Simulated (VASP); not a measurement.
Here is the system:

```yaml
crystal:
  lattice:
    - [-2.06807, 2.06807, 2.06807]
    - [2.06807, -2.06807, 2.06807]
    - [2.06807, 2.06807, -2.06807]
  atoms:
    - { symbol: Na, position: [0.00000, 0.00000, 0.00000] }
```

The numbers are results of PBEsol GGA, VASP's PBE PAW potentials (set 64) (plane waves; VASP 6.6.1), not measurements. Numerical set-up: 480 eV cut-off, 14×14×14 Γ-centred mesh, first-order Methfessel-Paxton smearing of 0.10 eV, potentials Na_pv.

Each row applies one change to this cell, which was relaxed at other settings and keeps the small stress of the first row; at a fixed cut-off the stress holds a Pulay part, so it need not integrate to ΔE exactly. Stress is in GPa, positive when the cell is compressed.

```csv
change,ΔE (meV/atom),σxx,σyy,σzz,"largest shear component, with its sign (GPa)",largest force (eV/Å)
none,0.0,0.16,0.16,0.16,0.00,0.000
uniaxial strain of +0.5 % along z,-0.2,0.11,0.11,0.13,0.00,0.000
uniaxial strain of -0.5 % along z,0.2,0.21,0.21,0.18,0.00,0.000
uniaxial strain of +1.0 % along z,-0.4,0.06,0.06,0.10,0.00,0.000
uniaxial strain of -1.0 % along z,0.5,0.27,0.27,0.20,0.00,0.000
uniaxial strain of +1.5 % along z,-0.6,0.02,0.02,0.06,0.00,0.000
uniaxial strain of -1.5 % along z,0.7,0.32,0.32,0.23,0.00,0.000
uniaxial strain of +2.0 % along z,-0.7,-0.01,-0.01,0.01,0.00,0.000
uniaxial strain of -2.0 % along z,1.0,0.38,0.38,0.26,0.00,0.000
uniaxial strain of +2.5 % along z,-0.8,-0.05,-0.05,-0.04,0.00,0.000
uniaxial strain of -2.5 % along z,1.3,0.43,0.43,0.30,0.00,0.000
uniaxial strain of +3.0 % along z,-0.8,-0.07,-0.07,-0.10,0.00,0.000
uniaxial strain of -3.0 % along z,1.7,0.48,0.48,0.34,0.00,0.000
```

Failed runs are left out, and for metals the shear rows, which the mesh's noise covers. That noise also covers the difference between σxx and σzz here, and affects the curvature of ΔE. At small strain σxx changes faster than σzz, which would mean C12 > C11 and a lattice unstable to tetragonal shear, whereas in real bcc Na C11 is slightly larger than C12. Read only the trend of the mean of the three stresses; the separate components need a denser k-mesh.

The compound is Na in the bcc structure.
